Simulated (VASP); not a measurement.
# Y3SiPb (Pm-3m) in VASP: further runs, part 3 of 3

VASP 6.6.1. The steps go on from the part before.

## Step 4: Single point, r2SCAN

This run uses another cell than the first one, of 31.06 Å³/atom.

The input, POSCAR:

```
Y3SiPb
1.0
    5.3751628034      0.0000000000      0.0000000000
    0.0000000000      5.3751628034      0.0000000000
    0.0000000000      0.0000000000      5.3751628034
Pb Si Y
1 1 3
Direct
    0.0000000000      0.0000000000      0.0000000000
    0.5000000000      0.5000000000      0.5000000000
    0.5000000000      0.5000000000      0.0000000000
    0.0000000000      0.5000000000      0.5000000000
    0.5000000000      0.0000000000      0.5000000000
```

The input, INCAR.step1:

```
SYSTEM = Y3SiPb
  PREC = Accurate
  ENCUT = 520
  ISMEAR = 1
  SIGMA = 0.1
  LREAL = .False.
  LASPH = .True.
  NELM = 60
  NBANDS = 34
  GGA = PE
  ALGO = Normal
  EDIFF = 1E-4
  LWAVE = .True.
  LCHARG = .False.
```

The input, INCAR.step2:

```
SYSTEM = Y3SiPb
  PREC = Accurate
  ENCUT = 520
  EDIFF = 1E-6
  ISMEAR = 1
  SIGMA = 0.1
  LREAL = .False.
  LASPH = .True.
  NELM = 60
  ALGO = Normal
  ISIF = 2
  LWAVE = .False.
  LCHARG = .False.
  METAGGA = R2SCAN
  LMIXTAU = .True.
  NBANDS = 34
  ISTART = 1
```

The input, KPOINTS:

```
Automatic mesh
0
Gamma
  4 4 4
  0 0 0
```

Potentials or basis: VASP PAW PBE potentials, release 64 (Pb_d, Si, Y_sv).

On the command line:

```
cat potpaw_PBE.64/Pb_d/POTCAR potpaw_PBE.64/Si/POTCAR potpaw_PBE.64/Y_sv/POTCAR > POTCAR
cp INCAR.step1 INCAR
mpirun -np 1 vasp_std > vasp.out
cp INCAR.step2 INCAR
mpirun -np 1 vasp_std > vasp.out
```

OUTCAR:

```text
SYSTEM = Y3SiPb
   PREC = Accurate
   ENCUT = 520
   EDIFF = 1E-6
   ISMEAR = 1
   LREAL = .False.
   LASPH = .True.
   NELM = 60
   ISIF = 2
   METAGGA = R2SCAN
   ISTART = 1

 ion  position               nearest neighbor table
   1  0.000  0.000  0.000-   3 3.80   4 3.80   5 3.80   4 3.80   5 3.80   3 3.80   4 3.80   4 3.80
                             3 3.80   5 3.80   5 3.80   3 3.80
   2  0.500  0.500  0.500-   3 2.69   4 2.69   5 2.69   3 2.69   5 2.69   4 2.69
   3  0.500  0.500  0.000-   2 2.69   2 2.69   4 3.80   5 3.80   1 3.80   4 3.80   5 3.80   1 3.80
                             5 3.80   5 3.80   1 3.80   4 3.80   4 3.80   1 3.80
   4  0.000  0.500  0.500-   2 2.69   2 2.69   3 3.80   5 3.80   1 3.80   3 3.80   1 3.80   5 3.80
                             1 3.80   1 3.80   3 3.80   5 3.80   3 3.80   5 3.80
   5  0.500  0.000  0.500-   2 2.69   2 2.69   3 3.80   4 3.80   1 3.80   3 3.80   1 3.80   3 3.80
                             4 3.80   3 3.80   1 3.80   4 3.80   1 3.80   4 3.80

  LATTYP: Found a simple cubic cell.
 ALAT       =     5.3751628034

  Lattice vectors:

 A1 = (   5.3751628034,   0.0000000000,   0.0000000000)
 A2 = (   0.0000000000,   5.3751628034,   0.0000000000)
 A3 = (   0.0000000000,   0.0000000000,   5.3751628034)

Analysis of symmetry for initial positions (statically):
=====================================================================
 Subroutine PRICEL returns:
 Original cell was already a primitive cell.

 Routine SETGRP: Setting up the symmetry group for a
 simple cubic supercell.

 Subroutine GETGRP returns: Found 48 space group operations
 (whereof 48 operations were pure point group operations)
 out of a pool of 48 trial point group operations.

The static configuration has the point symmetry O_h .

Analysis of symmetry for dynamics (positions and initial velocities):
=====================================================================
 Subroutine PRICEL returns:
 Original cell was already a primitive cell.

 Routine SETGRP: Setting up the symmetry group for a
 simple cubic supercell.

 Subroutine GETGRP returns: Found 48 space group operations
 (whereof 48 operations were pure point group operations)
 out of a pool of 48 trial point group operations.

The dynamic configuration has the point symmetry O_h .

 Subroutine INISYM returns: Found 48 space group operations
 (whereof 48 operations are pure point group operations),
 and found     1 'primitive' translations

----------------------------------------------------------------------------------------

                                     Primitive cell

  volume of cell :     155.3012

  direct lattice vectors                    reciprocal lattice vectors
     5.375162803  0.000000000  0.000000000     0.186040877  0.000000000  0.000000000
     0.000000000  5.375162803  0.000000000     0.000000000  0.186040877  0.000000000
     0.000000000  0.000000000  5.375162803     0.000000000  0.000000000  0.186040877

  length of vectors
     5.375162803  5.375162803  5.375162803     0.186040877  0.186040877  0.186040877

  position of ions in fractional coordinates (direct lattice)
     0.000000000  0.000000000  0.000000000
     0.500000000  0.500000000  0.500000000
     0.500000000  0.500000000  0.000000000
     0.000000000  0.500000000  0.500000000
     0.500000000  0.000000000  0.500000000

[... 39 lines left out ...]
  0.250000  0.250000  0.000000     12.000000
  0.500000  0.250000  0.000000     12.000000
  0.500000  0.500000  0.000000      3.000000
  0.250000  0.250000  0.250000      8.000000
  0.500000  0.250000  0.250000     12.000000
  0.500000  0.500000  0.250000      6.000000
  0.500000  0.500000  0.500000      1.000000
   k-points           NKPTS =     10   k-points in BZ     NKDIM =     10   number of bands    NBANDS=     34
   number of dos      NEDOS =    301   number of ions     NIONS =      5
   total plane-waves  NPLWV =  64000
   dimension x,y,z NGX =    40 NGY =   40 NGZ =   40
   dimension x,y,z NGXF=    80 NGYF=   80 NGZF=   80
   ions per type =               1   1   3
   NGX,Y,Z   is equivalent  to a cutoff of  12.37, 12.37, 12.37 a.u.
   NGXF,Y,Z  is equivalent  to a cutoff of  24.74, 24.74, 24.74 a.u.
 SYSTEM =  Y3SiPb
   PREC   = accura    normal or accurate (medium, high low for compatibility)
   ISTART =      1    job   : 0-new  1-cont  2-samecut
   ICHARG =      0    charge: 1-file 2-atom 10-const
   ISPIN  =      1    spin polarized calculation?
   LNONCOLLINEAR =      F non collinear calculations
   LSORBIT =      F    spin-orbit coupling
   LASPH  =      T    aspherical Exc in radial PAW
   ENCUT  =  520.0 eV  38.22 Ry    6.18 a.u.   9.99  9.99  9.99*2*pi/ulx,y,z
   NELM   =     60;   NELMIN=  2; NELMDL=  0     # of ELM steps
   EDIFF  = 0.1E-05   stopping-criterion for ELM
   LREAL  =      F    real-space projection
   EDIFFG = 0.1E-04   stopping-criterion for IOM
   NSW    =      0    number of steps for IOM
   IBRION =     -1    ionic relax: 0-MD 1-quasi-New 2-CG
   NFREE  =      0    steps in history (QN), initial steepest desc. (CG)
   ISIF   =      2    stress and relaxation
   ISYM   =      2    0-nonsym 1-usesym 2-fastsym
   POTIM  = 0.5000    time-step for ionic-motion
   TEBEG  =    0.0;   TEEND  =   0.0 temperature during run
   PSTRESS=    0.0 pullay stress
   NELECT =      51.0000    total number of electrons
   NUPDOWN=      -1.0000    fix difference up-down
   EMIN   =  10.00;   EMAX   =-10.00  energy-range for DOS
   EFERMI =   0.00;   METHOD = LEGACY
   ISMEAR =     1;   SIGMA  =   0.10  broadening in eV -4-tet -1-fermi 0-gaus
   EFERMI_NEDOS =   21; number of points for ismear=-14 and -15
   IALGO  =     38    algorithm
   IMIX   =      4    mixing-type and parameters
     AMIX     =   0.40;   BMIX     =  1.00
     AMIX_MAG =   1.60;   BMIX_MAG =  1.00
  volume/ion in A,a.u.               =      31.06       209.60
  Fermi-wavevector in a.u.,A,eV,Ry     =   1.129466  2.134382 17.356871  1.275694
  Thomas-Fermi vector in A             =   2.266160
   LORBIT       =      0    0 simple, 1 ext, 2 COOP (PROOUT), +10 PAW based schemes
   METAGGA = R2SCAN    functional components
   LHFCALC =     F    Hartree Fock is set to
   AEXX    =    0.0000 exact exchange contribution
   IVDW    =     0    specifies the selected vdW correction
   LEPSILON=     F    determine dielectric tensor
   LRPA    =     F    only Hartree local field effects (RPA)
 non-spin polarized calculation
 Methfessel and Paxton  Order N= 1 SIGMA  =   0.10
  energy-cutoff  :      520.00
  volume of cell :      155.30
 maximum number of plane-waves:      4224
 NGX is ok and might be reduce to    40
   NGX = 19   NGY = 19   NGZ = 19

 number of electron      51.0000012 magnetization

 Free energy of the ion-electron system (eV)
  ---------------------------------------------------
  ext. energy  EPLUGINS =         0.00000000
  ---------------------------------------------------
  free energy    TOTEN  =      -128.47835473 eV

  energy without entropy =     -128.47547370  energy(sigma->0) =     -128.47739439

 E-fermi :   4.2193     XC(G=0):  -9.9199

 val. band max:        3.9999038560   @ k =   0.2500   0.0000   0.0000
 cond. band min:       4.2501948613   @ k =   0.5000   0.2500   0.0000
 fundamental gap:      0.2502910053
 Fermi energy:         4.2192973868

 k-point     1 :       0.0000    0.0000    0.0000
  band No.  band energies     occupation
      1     -40.5481      2.00000
      2     -40.5127      2.00000
      3     -40.5127      2.00000
      4     -20.0106      2.00000
      5     -20.0106      2.00000
      6     -20.0106      2.00000
[... 359 lines left out ...]
     33       7.2734      0.00000
     34       7.2734      0.00000

------------------------ aborting loop because EDIFF is reached ----------------------------------------

  FORCE on cell =-STRESS in cart. coord.  units (eV):
  Direction    XX          YY          ZZ          XY          YZ          ZX
  --------------------------------------------------------------------------------------
  -------------------------------------------------------------------------------------
  Total       -1.0495772     -1.0495772     -1.0495772     -0.0000000     -0.0000000      0.0000000
  in kB      -10.8280460    -10.8280460    -10.8280460     -0.0000000     -0.0000000      0.0000000
  external PRESSURE =     -10.8280460 kB  Pullay stress =       0.0000000 kB

 VOLUME and BASIS-vectors are now :
 -----------------------------------------------------------------------------
  energy-cutoff  :      520.00
  volume of cell :      155.30
      direct lattice vectors                 reciprocal lattice vectors
     5.375162803  0.000000000  0.000000000     0.186040877  0.000000000  0.000000000
     0.000000000  5.375162803  0.000000000     0.000000000  0.186040877  0.000000000
     0.000000000  0.000000000  5.375162803     0.000000000  0.000000000  0.186040877

 POSITION                                       TOTAL-FORCE (eV/Angst)
 -----------------------------------------------------------------------------------
      0.00000      0.00000      0.00000         0.000000      0.000000      0.000000
      2.68758      2.68758      2.68758         0.000000      0.000000      0.000000
      2.68758      2.68758      0.00000         0.000000      0.000000      0.000000
      0.00000      2.68758      2.68758         0.000000      0.000000      0.000000
      2.68758      0.00000      2.68758         0.000000      0.000000      0.000000
 -----------------------------------------------------------------------------------
    total drift:                               -0.000000     -0.000000     -0.000000

  FREE ENERGIE OF THE ION-ELECTRON SYSTEM (eV)
  ---------------------------------------------------
  free  energy   TOTEN  =      -128.4783547312 eV

  energy  without entropy=     -128.4754736957  energy(sigma->0) =     -128.47739439
```

It took 2 min on 1 thread of Intel Xeon 6975P-C (Granite Rapids), shared host; peak memory 0.29 GiB.

Results:

```
Free energy            : -128.4784 eV
Pressure               : -1.1 GPa
Band gap on the k mesh : zero (an odd number of electrons rules out a gap without spin polarisation)
```

Levels at points of the mesh, in eV from the Fermi level:
| k point | band 23 | band 24 | band 25 | band 26 | band 27 | band 28 |
| --- | --- | --- | --- | --- | --- | --- |
| (0.00, 0.00, 0.00) | -0.73 | -0.73 | -0.73 | -0.62 | -0.62 | 0.26 |
| (0.50, 0.00, 0.00) | -1.62 | -1.43 | -1.43 | -0.47 | 0.42 | 1.03 |
| (0.50, 0.50, 0.00) | -1.71 | -1.71 | -1.41 | 0.49 | 0.49 | 1.24 |
| (0.50, 0.50, 0.50) | -1.84 | -1.84 | -1.84 | 1.07 | 1.07 | 1.07 |

Caveat: the PAW data sets were made with another functional, which shifts forces and pressure a little; spin-orbit coupling is left out, which moves the levels of the heavy elements.

## Step 5: The runs side by side

```csv
cell,gap on the mesh (eV),pressure (GPa)
"a = 5.304 Å, 5 atoms",none,1.1
"a = 5.340 Å, 5 atoms",none,0.0
"a = 5.375 Å, 5 atoms",none,-1.1
```

Alike in all rows: task single point; level r2SCAN; potentials or basis VASP PAW PBE potentials, release 64 (Pb_d, Si, Y_sv); no spin polarisation; k mesh 4 × 4 × 4; cutoff (eV) 520; smearing methfessel-paxton 0.1 eV.

Caveats: the PAW data sets were made with another functional, which shifts forces and pressure a little; spin-orbit coupling is left out, which moves the levels of the heavy elements.

Total energies depend on the potentials used, so only differences within one code and one set of settings carry meaning.

The gap in the log of VASP goes by the Fermi energy; the results here count the filled bands.